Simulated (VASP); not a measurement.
# Ta8N7O (a cell with a defect) in VASP: relaxation of cell and atoms with PBE

Aim: the relaxation of cell and atoms of Ta8N7O (a cell with a defect) with PBE.

Program: VASP 6.6.1. These are calculated values, not measurements. Logs are shortened: lines on timing, memory, paths and dates and some standing lists are left out, and cuts for length are marked.

**1. The crystal as given**

The cell holds a defect, 16 atoms: a = 6.223 Å, b = 6.223 Å, c = 6.223 Å, α = 60.00°, β = 60.00°, γ = 60.00°.

The cell was built by a generator and needn't be a form met in nature.

**2. Relaxation of cell and atoms, PBE**

Input file INCAR:

```
PREC = Accurate
ENCUT = 600
EDIFF = 1E-6
ISMEAR = 1
SIGMA = 0.2
LREAL = False
LASPH = True
NELM = 60
ALGO = Normal
ISIF = 3
LWAVE = False
LCHARG = False
GGA = PE
IBRION = 2
NSW = 40
EDIFFG = -0.02
KPAR = 8
```

Input file KPOINTS:

```
Automatic mesh
0
Gamma
  8 8 8
```

Input file POSCAR:

```
Ta8N7O
1.0
    0.0000000000      4.4000000000      4.4000000000
    4.4000000000      0.0000000000      4.4000000000
    4.4000000000      4.4000000000      0.0000000000
Ta N O
8 7 1
Direct
    0.0000000000      0.0000000000      0.0000000000
    0.0000000000      0.0000000000      0.5000000000
    0.0000000000      0.5000000000      0.0000000000
    1.0000000000      0.5000000000      0.5000000000
    0.5000000000      0.0000000000      0.0000000000
    0.5000000000      1.0000000000      0.5000000000
    0.5000000000      0.5000000000      0.0000000000
    0.5000000000      0.5000000000      0.5000000000
    0.2500000000      0.2500000000      0.7500000000
    0.2500000000      0.7500000000      0.2500000000
    0.2500000000      0.7500000000      0.7500000000
    0.7500000000      0.2500000000      0.2500000000
    0.7500000000      0.2500000000      0.7500000000
    0.7500000000      0.7500000000      0.2500000000
    0.7500000000      0.7500000000      0.7500000000
    0.2500000000      0.2500000000      0.2500000000
```

Potentials or basis: VASP PAW PBE potentials, release 64 (Ta_pv, N, O).

Launch:

```console
> cat potpaw_PBE.64/Ta_pv/POTCAR potpaw_PBE.64/N/POTCAR potpaw_PBE.64/O/POTCAR > POTCAR
> mpirun -np 8 vasp_std > vasp.out
```

OUTCAR:

```text
PREC = Accurate
   ENCUT = 600
   EDIFF = 1E-6
   ISMEAR = 1
   LREAL = False
   LASPH = True
   NELM = 60
   ISIF = 3
   GGA = PE
   IBRION = 2
   NSW = 40
   EDIFFG = -0.02

 ion  position               nearest neighbor table
   1  0.000  0.000  0.000-   9 2.20  10 2.20  11 2.20  12 2.20  13 2.20  14 2.20   2 3.11   3 3.11
                             5 3.11   2 3.11   4 3.11   6 3.11   3 3.11   4 3.11   7 3.11   5 3.11
   2  0.000  0.000  0.500-  10 2.20  11 2.20  12 2.20  13 2.20  15 2.20  16 2.20   1 3.11   4 3.11
                             6 3.11   1 3.11   3 3.11   5 3.11   3 3.11   4 3.11   8 3.11   5 3.11
   3  0.000  0.500  0.000-   9 2.20  11 2.20  12 2.20  14 2.20  15 2.20  16 2.20   1 3.11   4 3.11
                             7 3.11   2 3.11   4 3.11   8 3.11   1 3.11   2 3.11   5 3.11   5 3.11
   4  0.000  0.500  0.500-   9 2.20  10 2.20  13 2.20  14 2.20  15 2.20  16 2.20   2 3.11   3 3.11
                             8 3.11   1 3.11   3 3.11   7 3.11   1 3.11   2 3.11   6 3.11   6 3.11
   5  0.500  0.000  0.000-   9 2.20  10 2.20  13 2.20  14 2.20  15 2.20  16 2.20   1 3.11   6 3.11
                             7 3.11   2 3.11   6 3.11   8 3.11   3 3.11   7 3.11   8 3.11   1 3.11
   6  0.500  0.000  0.500-   9 2.20  11 2.20  12 2.20  14 2.20  15 2.20  16 2.20   2 3.11   5 3.11
                             8 3.11   1 3.11   5 3.11   7 3.11   4 3.11   7 3.11   8 3.11   1 3.11
   7  0.500  0.500  0.000-  10 2.20  11 2.20  12 2.20  13 2.20  15 2.20  16 2.20   3 3.11   5 3.11
                             8 3.11   4 3.11   6 3.11   8 3.11   1 3.11   5 3.11   6 3.11   1 3.11
   8  0.500  0.500  0.500-   9 2.20  10 2.20  11 2.20  12 2.20  13 2.20  14 2.20   4 3.11   6 3.11
                             7 3.11   3 3.11   5 3.11   7 3.11   2 3.11   5 3.11   6 3.11   2 3.11
   9  0.250  0.250  0.750-   1 2.20   3 2.20   4 2.20   5 2.20   6 2.20   8 2.20
  10  0.250  0.750  0.250-   1 2.20   2 2.20   4 2.20   5 2.20   7 2.20   8 2.20
  11  0.250  0.750  0.750-   1 2.20   2 2.20   3 2.20   6 2.20   7 2.20   8 2.20
  12  0.750  0.250  0.250-   1 2.20   2 2.20   3 2.20   6 2.20   7 2.20   8 2.20
  13  0.750  0.250  0.750-   1 2.20   2 2.20   4 2.20   5 2.20   7 2.20   8 2.20
  14  0.750  0.750  0.250-   1 2.20   3 2.20   4 2.20   5 2.20   6 2.20   8 2.20
  15  0.750  0.750  0.750-   2 2.20   3 2.20   4 2.20   5 2.20   6 2.20   7 2.20
  16  0.250  0.250  0.250-   2 2.20   3 2.20   4 2.20   5 2.20   6 2.20   7 2.20

  LATTYP: Found a face centered cubic cell.
 ALAT       =     8.8000000000

  Lattice vectors:

 A1 = (   0.0000000000,   4.4000000000,   4.4000000000)
 A2 = (   4.4000000000,   0.0000000000,   4.4000000000)
 A3 = (   4.4000000000,   4.4000000000,   0.0000000000)

Analysis of symmetry for initial positions (statically):
=====================================================================
 Subroutine PRICEL returns:
 Original cell was already a primitive cell.

 Routine SETGRP: Setting up the symmetry group for a
 face centered cubic supercell.

 Subroutine GETGRP returns: Found 48 space group operations
 (whereof 24 operations were pure point group operations)
 out of a pool of 48 trial point group operations.

The static configuration has the point symmetry T_d .
 The point group associated with its full space group is O_h .

Analysis of symmetry for dynamics (positions and initial velocities):
=====================================================================
 Subroutine PRICEL returns:
 Original cell was already a primitive cell.

 Routine SETGRP: Setting up the symmetry group for a
 face centered cubic supercell.

 Subroutine GETGRP returns: Found 48 space group operations
 (whereof 24 operations were pure point group operations)
 out of a pool of 48 trial point group operations.

The dynamic configuration has the point symmetry T_d .
 The point group associated with its full space group is O_h .

 Subroutine INISYM returns: Found 48 space group operations
 (whereof 24 operations are pure point group operations),
 and found     1 'primitive' translations

----------------------------------------------------------------------------------------

                                     Primitive cell

  volume of cell :     170.3680

  direct lattice vectors                    reciprocal lattice vectors
     0.000000000  4.400000000  4.400000000    -0.113636364  0.113636364  0.113636364
     4.400000000  0.000000000  4.400000000     0.113636364 -0.113636364  0.113636364
     4.400000000  4.400000000  0.000000000     0.113636364  0.113636364 -0.113636364

  length of vectors
     6.222539674  6.222539674  6.222539674     0.196823955  0.196823955  0.196823955

  position of ions in fractional coordinates (direct lattice)
     0.000000000  0.000000000  0.000000000
     0.000000000  0.000000000  0.500000000
     0.000000000  0.500000000  0.000000000
     0.000000000  0.500000000  0.500000000
     0.500000000  0.000000000  0.000000000
[... 54 lines left out ...]

 Found     29 irreducible k-points:

 Following reciprocal coordinates:
            Coordinates               Weight
  0.000000  0.000000  0.000000      1.000000
  0.125000  0.000000  0.000000      8.000000
  0.250000  0.000000  0.000000      8.000000
  0.375000  0.000000  0.000000      8.000000
  0.500000  0.000000  0.000000      4.000000
  0.125000  0.125000  0.000000      6.000000
[... 16 lines left out ...]
  0.500000  0.250000  0.125000     48.000000
 -0.375000  0.250000  0.125000     24.000000
 [... further k-points ...]
   k-points           NKPTS =     29   k-points in BZ     NKDIM =     29   number of bands    NBANDS=     77
   number of dos      NEDOS =    301   number of ions     NIONS =     16
   total plane-waves  NPLWV = 125000
   dimension x,y,z NGX =    50 NGY =   50 NGZ =   50
   dimension x,y,z NGXF=   100 NGYF=  100 NGZF=  100
   ions per type =               8   7   1
   NGX,Y,Z   is equivalent  to a cutoff of  13.36, 13.36, 13.36 a.u.
   NGXF,Y,Z  is equivalent  to a cutoff of  26.72, 26.72, 26.72 a.u.
 SYSTEM =  unknown system
   PREC   = accura    normal or accurate (medium, high low for compatibility)
   ISTART =      0    job   : 0-new  1-cont  2-samecut
   ICHARG =      2    charge: 1-file 2-atom 10-const
   ISPIN  =      1    spin polarized calculation?
   LNONCOLLINEAR =      F non collinear calculations
   LSORBIT =      F    spin-orbit coupling
   LASPH  =      T    aspherical Exc in radial PAW
   ENCUT  =  600.0 eV  44.10 Ry    6.64 a.u.  12.43 12.43 12.43*2*pi/ulx,y,z
   NELM   =     60;   NELMIN=  2; NELMDL= -5     # of ELM steps
   EDIFF  = 0.1E-05   stopping-criterion for ELM
   LREAL  =      F    real-space projection
   EDIFFG = -.2E-01   stopping-criterion for IOM
   NSW    =     40    number of steps for IOM
   IBRION =      2    ionic relax: 0-MD 1-quasi-New 2-CG
   NFREE  =      1    steps in history (QN), initial steepest desc. (CG)
   ISIF   =      3    stress and relaxation
   ISYM   =      2    0-nonsym 1-usesym 2-fastsym
   POTIM  = 0.5000    time-step for ionic-motion
   TEBEG  =    0.0;   TEEND  =   0.0 temperature during run
   PSTRESS=    0.0 pullay stress
   NELECT =     129.0000    total number of electrons
   NUPDOWN=      -1.0000    fix difference up-down
   EMIN   =  10.00;   EMAX   =-10.00  energy-range for DOS
   EFERMI =   0.00;   METHOD = LEGACY
   ISMEAR =     1;   SIGMA  =   0.20  broadening in eV -4-tet -1-fermi 0-gaus
   EFERMI_NEDOS =   21; number of points for ismear=-14 and -15
   IALGO  =     38    algorithm
   IMIX   =      4    mixing-type and parameters
     AMIX     =   0.40;   BMIX     =  1.00
     AMIX_MAG =   1.60;   BMIX_MAG =  1.00
  volume/ion in A,a.u.               =      10.65        71.86
  Fermi-wavevector in a.u.,A,eV,Ry     =   1.492137  2.819730 30.293006  2.226473
  Thomas-Fermi vector in A             =   2.604703
   LORBIT       =      0    0 simple, 1 ext, 2 COOP (PROOUT), +10 PAW based schemes
   GGA     = PE    functional components
   LHFCALC =     F    Hartree Fock is set to
   AEXX    =    0.0000 exact exchange contribution
   IVDW    =     0    specifies the selected vdW correction
   LEPSILON=     F    determine dielectric tensor
   LRPA    =     F    only Hartree local field effects (RPA)
 conjugate gradient relaxation of ions
 non-spin polarized calculation
 Methfessel and Paxton  Order N= 1 SIGMA  =   0.20
  energy-cutoff  :      600.00
  volume of cell :      170.37
 maximum number of plane-waves:      5769
 NGX is ok and might be reduce to    50
   NGX = 25   NGY = 25   NGZ = 25

--------------------------------------- Ionic step        1  -------------------------------------------

 number of electron     129.0000011 magnetization

 Free energy of the ion-electron system (eV)
  ---------------------------------------------------
  ext. energy  EPLUGINS =         0.00000000
  ---------------------------------------------------
  free energy    TOTEN  =      -171.33023052 eV

  energy without entropy =     -171.32722139  energy(sigma->0) =     -171.32922748

------------------------ aborting loop because EDIFF is reached ----------------------------------------

  FORCE on cell =-STRESS in cart. coord.  units (eV):
  Direction    XX          YY          ZZ          XY          YZ          ZX
  --------------------------------------------------------------------------------------
  -------------------------------------------------------------------------------------
  Total        6.1218848      6.1218848      6.1218848      0.0000000     -0.0000000      0.0000000
  in kB       57.5715216     57.5715216     57.5715216      0.0000000     -0.0000000      0.0000000
  external PRESSURE =      57.5715216 kB  Pullay stress =       0.0000000 kB
[... 287 lines left out ...]
--------------------------------------- Ionic step        7  -------------------------------------------

 number of electron     128.9999994 magnetization

 Free energy of the ion-electron system (eV)
  ---------------------------------------------------
  ext. energy  EPLUGINS =         0.00000000
  ---------------------------------------------------
  free energy    TOTEN  =      -171.64928473 eV

  energy without entropy =     -171.63938169  energy(sigma->0) =     -171.64598372

 E-fermi :   9.3343     XC(G=0): -13.2957

 val. band max:        9.3340697695   @ k =   0.5000   0.2500   0.1250
 cond. band min:       9.3536748512   @ k =  -0.3750   0.5000   0.1250
 fundamental gap:      0.0196050817
 Fermi energy:         9.3343467657

 k-point     1 :       0.0000    0.0000    0.0000
  band No.  band energies     occupation
      1     -27.4264      2.00000
      2     -27.2733      2.00000
      3     -27.2733      2.00000
      4     -27.2733      2.00000
      5     -27.1949      2.00000
      6     -27.1949      2.00000
[... 1885 lines left out ...]
     75      11.3962     -0.00000
     76      11.4490     -0.00000

 [... further k-points ...]

 [bands above 76 left out]

------------------------ aborting loop because EDIFF is reached ----------------------------------------

  FORCE on cell =-STRESS in cart. coord.  units (eV):
  Direction    XX          YY          ZZ          XY          YZ          ZX
  --------------------------------------------------------------------------------------
  -------------------------------------------------------------------------------------
  Total        0.0132783      0.0132783      0.0132783     -0.0000000     -0.0000000      0.0000000
  in kB        0.1221998      0.1221998      0.1221998     -0.0000000     -0.0000000      0.0000000
  external PRESSURE =       0.1221998 kB  Pullay stress =       0.0000000 kB
[... 31 lines left out ...]
  FREE ENERGIE OF THE ION-ELECTRON SYSTEM (eV)
  ---------------------------------------------------
  free  energy   TOTEN  =      -171.6492847301 eV

  energy  without entropy=     -171.6393816940  energy(sigma->0) =     -171.64598372

 reached required accuracy - stopping structural energy minimisation
```

Run time: 11 min. Hardware: 8 MPI ranks of Intel Xeon Platinum 8259CL at 2.50GHz (Skylake/Cascade Lake), shared host; peak memory 0.61 GiB.

Results:

```yaml
Free_energy: -171.6493 eV
Relaxed_volume: 10.88 Å³/atom
Relaxed_cell: a = 6.268 Å, b = 6.268 Å, c = 6.268 Å, α = 60.00°, β = 60.00°, γ = 60.00°
Space_group_after_relaxing_to_0.05_Å: Fm-3m (No. 225)
Energy_gained_by_relaxing: 19.9 meV/atom
Ionic_steps: 7
Pressure_after_relaxing: 0.0 GPa
Band_gap_on_the_k_mesh: none (metal or under the smearing width)
```

Forces on the atoms (eV/Å):
```
Ta   0.000  0.000  0.000
Ta   0.000  0.000  0.003
Ta   0.000  0.003  0.000
Ta  -0.003  0.000  0.000
Ta   0.003  0.000  0.000
Ta   0.000 -0.003  0.000
Ta   0.000  0.000 -0.003
Ta   0.000  0.000  0.000
N    0.000  0.000  0.000
N    0.000  0.000  0.000
N    0.000  0.000  0.000
N    0.000  0.000  0.000
N    0.000  0.000  0.000
N    0.000  0.000  0.000
N    0.000  0.000  0.000
O    0.000  0.000  0.000
```

Step by step:
```
step  energy change (eV)  largest force (eV/Å)  pressure (GPa)  volume (Å³)
   1              0.0000                1.0372            5.76       170.37
   2             -0.0730                0.5667          -10.48       179.98
   3             -0.1799                0.7785           -3.98       175.70
   4             -0.3119                0.2073            0.18       174.24
   5             -0.3182                0.0185           -0.64       174.48
   6             -0.3176                0.0186            0.86       173.59
   7             -0.3191                0.0027            0.01       174.09
```

Final structure:
```cif
data_structure
_symmetry_space_group_name_H-M 'P 1'
_symmetry_Int_Tables_number 1
_cell_length_a 6.2676
_cell_length_b 6.2676
_cell_length_c 6.2676
_cell_angle_alpha 60.000
_cell_angle_beta 60.000
_cell_angle_gamma 60.000
_cell_volume 174.09
loop_
_atom_site_label
_atom_site_type_symbol
_atom_site_fract_x
_atom_site_fract_y
_atom_site_fract_z
_atom_site_occupancy
Ta1 Ta 0.00000 0.00000 0.00000 1
Ta2 Ta 0.99141 0.99141 0.50859 1
Ta3 Ta 0.99141 0.50859 0.99141 1
Ta4 Ta 0.99141 0.50859 0.50859 1
Ta5 Ta 0.50859 0.99141 0.99141 1
Ta6 Ta 0.50859 0.99141 0.50859 1
Ta7 Ta 0.50859 0.50859 0.99141 1
Ta8 Ta 0.50000 0.50000 0.50000 1
N1 N 0.25000 0.25000 0.75000 1
N2 N 0.25000 0.75000 0.25000 1
N3 N 0.25000 0.75000 0.75000 1
N4 N 0.75000 0.25000 0.25000 1
N5 N 0.75000 0.25000 0.75000 1
N6 N 0.75000 0.75000 0.25000 1
N7 N 0.75000 0.75000 0.75000 1
O1 O 0.25000 0.25000 0.25000 1
```

Caveat: an odd number of electrons without spin polarisation forces a metal; a magnetic or distorted state may lie lower.
